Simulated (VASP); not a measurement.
All values below come from PBE GGA with D3 dispersion (Becke-Johnson damping), VASP's PBE PAW potentials (set 64) (plane waves; VASP 6.6.1).

The input files of a VASP run:

File KPOINTS:
```
K-points
0
Gamma
  12 12 1
0 0 0
```

INCAR:
```
# general
SYSTEM  = ZrSe2 monolayer
PREC    = Accurate
ENCUT   = 400   # plane-wave cut-off (eV)
LREAL   = .False.   # projection in real space or not
LASPH   = .True.   # aspherical one-centre terms
ISYM    = 0

# electronic loop
EDIFF   = 1E-6   # SCF stop (eV)
NELM    = 100   # most electronic steps
ALGO    = Normal   # blocked Davidson
LMAXMIX = 4   # l cut-off of mixed one-centre charges

# smearing
ISMEAR  = 0
SIGMA   = 0.05

# functional
GGA     = PE   # PBE
IVDW    = 12   # D3, Becke-Johnson

# ions
ISIF    = 2   # forces and stress, cell fixed

# output
LWAVE   = .False.
LCHARG  = .False.
LORBIT  = 11   # lm-projected
LVHAR   = .True.

# other
LDIPOL  = .True.
IDIPOL  = 3
DIPOL   = 0.5 0.5 0.5
EFIELD  = 0.05
```

### KPOINTS_OPT
```
k-points along high-symmetry lines
15
Line-mode
Reciprocal
  0.000000   0.000000   0.000000 ! GAMMA
  0.500000   0.000000   0.000000 ! M

  0.500000   0.000000   0.000000 ! M
  0.333333   0.333333   0.000000 ! K

  0.333333   0.333333   0.000000 ! K
  0.000000   0.000000   0.000000 ! GAMMA
```

**POSCAR**
```
ZrSe2 monolayer
1
    3.7623577939    -0.0000000000     0.0000000000
   -1.8811788970     3.2582976592     0.0000000000
    0.0000000000     0.0000000000    19.2091993748
Se Zr
2 1
Direct
  0.6666670000   0.3333330000   0.4172776953
  0.3333330000   0.6666670000   0.5827223047
  0.0000000000   0.0000000000   0.5000000000
```

POTCAR, in this order: Se Zr_sv (PBE.64 set). Program: vasp_std.

The resulting files:

**OSZICAR**
```
       N       E                     dE             d eps       ncg     rms          rms(c)
DAV:   1     0.150613241127E+03    0.15061E+03   -0.96278E+03  3056   0.947E+02
DAV:   2    -0.528076337330E+01   -0.15589E+03   -0.15385E+03  3160   0.234E+02
DAV:   3    -0.208115874883E+02   -0.15531E+02   -0.15431E+02  4560   0.663E+01
DAV:   4    -0.212022995776E+02   -0.39071E+00   -0.39049E+00  3328   0.993E+00
DAV:   5    -0.212207489783E+02   -0.18449E-01   -0.18449E-01  4104   0.156E+00    0.137E+01
DAV:   6    -0.196589516191E+02    0.15618E+01   -0.75190E+00  2920   0.144E+01    0.560E+00
DAV:   7    -0.195895867371E+02    0.69365E-01   -0.56727E-01  3056   0.444E+00    0.210E+00
DAV:   8    -0.195887072544E+02    0.87948E-03   -0.86193E-02  3392   0.177E+00    0.518E-01
DAV:   9    -0.195874868851E+02    0.12204E-02   -0.84533E-03  3768   0.730E-01    0.203E-01
DAV:  10    -0.195866370596E+02    0.84983E-03   -0.14208E-03  3576   0.266E-01    0.699E-02
DAV:  11    -0.195864841551E+02    0.15290E-03   -0.10356E-04  3128   0.571E-02    0.288E-02
DAV:  12    -0.195862972980E+02    0.18686E-03   -0.48071E-04  3272   0.890E-02    0.245E-02
DAV:  13    -0.195865179519E+02   -0.22065E-03   -0.62510E-05  2728   0.416E-02    0.102E-02
DAV:  14    -0.195866461608E+02   -0.12821E-03   -0.36721E-05  3024   0.240E-02    0.916E-03
DAV:  15    -0.195867175051E+02   -0.71344E-04   -0.53832E-06  3040   0.125E-02    0.280E-03
DAV:  16    -0.195867337489E+02   -0.16244E-04   -0.79885E-06  2832   0.819E-03    0.291E-03
DAV:  17    -0.195867599600E+02   -0.26211E-04   -0.11199E-06  2304   0.374E-03    0.135E-03
DAV:  18    -0.195867833622E+02   -0.23402E-04   -0.15448E-06  2400   0.374E-03    0.800E-04
DAV:  19    -0.195867939362E+02   -0.10574E-04   -0.42500E-07  2400   0.208E-03    0.546E-04
DAV:  20    -0.195868015755E+02   -0.76393E-05   -0.40861E-07  2304   0.163E-03    0.241E-04
DAV:  21    -0.195868032964E+02   -0.17209E-05   -0.61844E-08  2344   0.743E-04    0.120E-04
DAV:  22    -0.195868039433E+02   -0.64682E-06   -0.27463E-08  1952   0.450E-04
   1 F= -.20404173E+02 E0= -.20404173E+02  d E =-.559566E-10
       N       E                     dE             ncg
```

**OUTCAR**
```
------------------------ aborting loop because EDIFF is reached ----------------------------------------
 Edisp (eV)   -0.81737
  FORCE on cell =-STRESS in cart. coord.  units (eV):
  Direction    XX          YY          ZZ          XY          YZ          ZX
  --------------------------------------------------------------------------------------
  Total      -0.09317    -0.09319     0.05224    -0.00001    -0.00002     0.00004
  in kB      -0.63391    -0.63402     0.35543    -0.00008    -0.00014     0.00024
  external pressure =       -0.30 kB  Pullay stress =        0.00 kB
  volume of cell :      235.48
      direct lattice vectors                 reciprocal lattice vectors
     3.762357794  0.000000000  0.000000000     0.265790777  0.153454366  0.000000000
    -1.881178897  3.258297659  0.000000000     0.000000000  0.306908731  0.000000000
     0.000000000  0.000000000 19.209199375     0.000000000  0.000000000  0.052058390
  FREE ENERGIE OF THE ION-ELECTRON SYSTEM (eV)
  ---------------------------------------------------
  free  energy   TOTEN  =       -20.4041728874 eV

  energy  without entropy=      -20.4041728873  energy(sigma->0) =      -20.40417289

 total charge

# of ion       s       p       d       tot
------------------------------------------
    1        1.463   2.402   0.027   3.892
    2        1.462   2.404   0.027   3.893
    3        2.169   6.010   1.458   9.637
--------------------------------------------------
tot          5.094  10.816   1.512  17.422
```
(Selected blocks of OUTCAR.)

The cell holds a wide vacuum, so values per volume refer to the whole cell. The sign of EFIELD follows VASP, where electrons move along the field's direction.

The cell is a sheet with vacuum, built from a generated structure.
